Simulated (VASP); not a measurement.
Data:

```xyz
4
Lattice="4.2563 0.0000 0.0000 -2.1282 3.6861 0.0000 0.0000 0.0000 28.7516" Properties=species:S:1:pos:R:3 pbc="T T T"
Sr     2.1282     3.6861     9.1917
Sr     2.1282     1.2287    12.6005
Sr     0.0000     2.4574    16.1511
Sr     0.0000     0.0000    19.5599
```

Level of theory: PBE GGA, VASP's PBE PAW potentials (set 64) (plane waves; VASP). Settings: PREC = Normal, 400 eV cut-off, 8×8×1 Γ-centred mesh, first-order Methfessel-Paxton smearing of 0.10 eV, potentials Sr_sv.

Q: Estimate the energy per atom (σ→0), band gap (on the k-mesh) with the smallest direct gap where there is one.

A: 
```json
{
  "band gap (on the k-mesh)": "none (metal, semimetal or under 0.01 eV)",
  "energy per atom (σ→0)": "-1.470 eV/atom"
}
```

Total energies compare only between runs with the same potentials, cut-off and functional.

The cell is a thin slab with vacuum, built from Sr (fcc): (111) face.
